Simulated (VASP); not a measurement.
Output of a VASP run:

**OSZICAR**
```
       N       E                     dE             d eps       ncg     rms          rms(c)
DAV:   1     0.432352744444E+03    0.43235E+03   -0.28448E+04  1168   0.151E+03
DAV:   2    -0.141869332874E+02   -0.44654E+03   -0.43823E+03  1285   0.355E+02
DAV:   3    -0.392437067125E+02   -0.25057E+02   -0.24819E+02  1244   0.727E+01
DAV:   4    -0.399659539027E+02   -0.72225E+00   -0.71974E+00  1284   0.117E+01
DAV:   5    -0.399826169769E+02   -0.16663E-01   -0.16656E-01  1310   0.168E+00    0.232E+01
DAV:   6    -0.387877568768E+02    0.11949E+01   -0.18777E+01  1067   0.215E+01    0.750E+00
DAV:   7    -0.383008343787E+02    0.48692E+00   -0.11387E+01  1105   0.152E+01    0.654E+00
DAV:   8    -0.379371740052E+02    0.36366E+00   -0.15671E+00  1256   0.656E+00    0.147E+00
DAV:   9    -0.379385384341E+02   -0.13644E-02   -0.17853E-01  1355   0.197E+00    0.945E-01
DAV:  10    -0.379328614210E+02    0.56770E-02   -0.40270E-02  1336   0.107E+00    0.158E-01
DAV:  11    -0.379333014124E+02   -0.43999E-03   -0.19568E-03  1195   0.260E-01    0.581E-02
DAV:  12    -0.379334743022E+02   -0.17289E-03   -0.95923E-04  1146   0.185E-01    0.407E-02
DAV:  13    -0.379335104647E+02   -0.36163E-04   -0.19707E-04  1195   0.795E-02    0.131E-02
DAV:  14    -0.379335214326E+02   -0.10968E-04   -0.36894E-05  1212   0.325E-02    0.534E-03
DAV:  15    -0.379335218322E+02   -0.39964E-06   -0.36898E-06  1067   0.108E-02
   1 F= -.37933522E+02 E0= -.37933522E+02  d E =-.379335E+02
       N       E                     dE             d eps       ncg     rms          rms(c)
DAV:   1    -0.379368877869E+02   -0.33664E-02   -0.74893E-02  1098   0.208E+00    0.502E-01
DAV:   2    -0.379347333022E+02    0.21545E-02   -0.29279E-02  1195   0.952E-01    0.205E-01
DAV:   3    -0.379336492247E+02    0.10841E-02   -0.74576E-03  1224   0.372E-01    0.854E-02
DAV:   4    -0.379334873550E+02    0.16187E-03   -0.81305E-04  1180   0.163E-01    0.234E-02
DAV:   5    -0.379334770469E+02    0.10308E-04   -0.11776E-04  1346   0.510E-02    0.279E-02
DAV:   6    -0.379334662479E+02    0.10799E-04   -0.31596E-05  1343   0.282E-02    0.593E-03
DAV:   7    -0.379334645263E+02    0.17216E-05   -0.45312E-06  1030   0.126E-02    0.164E-03
DAV:   8    -0.379334645209E+02    0.53478E-08   -0.75155E-07   817   0.623E-03
   2 F= -.37933465E+02 E0= -.37933465E+02  d E =0.573113E-04
       N       E                     dE             d eps       ncg     rms          rms(c)
DAV:   1    -0.379347709721E+02   -0.13064E-02   -0.26364E-02  1077   0.123E+00    0.299E-01
DAV:   2    -0.379339957810E+02    0.77519E-03   -0.95972E-03  1167   0.559E-01    0.120E-01
DAV:   3    -0.379336354210E+02    0.36036E-03   -0.26563E-03  1203   0.217E-01    0.506E-02
DAV:   4    -0.379335823884E+02    0.53033E-04   -0.28483E-04  1166   0.977E-02    0.143E-02
DAV:   5    -0.379335825384E+02   -0.15003E-06   -0.42179E-05  1328   0.303E-02    0.171E-02
DAV:   6    -0.379335828580E+02   -0.31954E-06   -0.12259E-05  1177   0.172E-02    0.377E-03
DAV:   7    -0.379335826939E+02    0.16402E-06   -0.16409E-06   791   0.810E-03
   3 F= -.37933583E+02 E0= -.37933583E+02  d E =-.608617E-04
```

**OUTCAR**
```
------------------------ aborting loop because EDIFF is reached ----------------------------------------
  FORCE on cell =-STRESS in cart. coord.  units (eV):
  Direction    XX          YY          ZZ          XY          YZ          ZX
  --------------------------------------------------------------------------------------
  Total       -0.0176100     -0.0176100      0.0303258      0.0000000      0.0000000     -0.0000000
  in kB       -0.1722302     -0.1722303      0.2965934      0.0000000      0.0000000     -0.0000000
  external PRESSURE =      -0.0159557 kB  Pullay stress =       0.0000000 kB
  volume of cell :      163.82
      direct lattice vectors                 reciprocal lattice vectors
     1.671658174 -2.895397330  0.000000000     0.299104211 -0.172687871 -0.000000000
     1.671658174  2.895397330 -0.000000000     0.299104211  0.172687871 -0.000000000
     0.000000000  0.000000000 16.922930311     0.000000000  0.000000000  0.059091421
  FREE ENERGIE OF THE ION-ELECTRON SYSTEM (eV)
  ---------------------------------------------------
  free  energy   TOTEN  =       -37.9335826939 eV

  energy  without entropy=      -37.9335826939  energy(sigma->0) =      -37.93358269

 reached required accuracy - stopping structural energy minimisation
```
(Selected blocks of OUTCAR.)

POSCAR:
```
MoSe2
1
    1.6713756880    -2.8949080487    -0.0000000000
    1.6713756880     2.8949080487     0.0000000000
   -0.0000000000     0.0000000000    16.9133254788
Mo Se
2 4
Direct
  0.3333330000   0.6666670000   0.2500000000
  0.6666670000   0.3333330000   0.7500000000
  0.3333330000   0.6666670000   0.8487446870
  0.6666670000   0.3333330000   0.3487446870
  0.6666670000   0.3333330000   0.1512553130
  0.3333330000   0.6666670000   0.6512553130
```

Question: Write an INCAR and KPOINTS that could have produced this output.

Answer: This is not unique; one that fits is the input of the run itself, revPBE GGA, plane waves, VASP's PBE PAW potentials (set 64).

### INCAR
```
SYSTEM  =  MoSe2
PREC  =  Accurate; ENCUT  =  520; LREAL  =  .False.
LASPH  =  .True.
EDIFF  =  1E-6; NELM  =  100; ALGO  =  Normal
LMAXMIX  =  4
ISMEAR  =  0; SIGMA  =  0.05
GGA  =  RE
IBRION  =  2; NSW  =  60; ISIF  =  3
EDIFFG  =  -0.02
LWAVE  =  .False.; LCHARG  =  .False.
```

**KPOINTS**
```
Automatic mesh
0
Gamma
7 7 2
0 0 0
```

POTCAR, in this order: Mo_sv Se (PBE.64 set). Program: vasp_std.

Without a dispersion term in the relaxation, distances and binding between the weakly bound layers, chains or molecules are unreliable, and so is what depends on them.

The compound is MoSe2 in the 2H layered structure. This run relaxes it. Symmetry was kept, so distortions that lower it aren't found. The start is the result of an earlier pass.
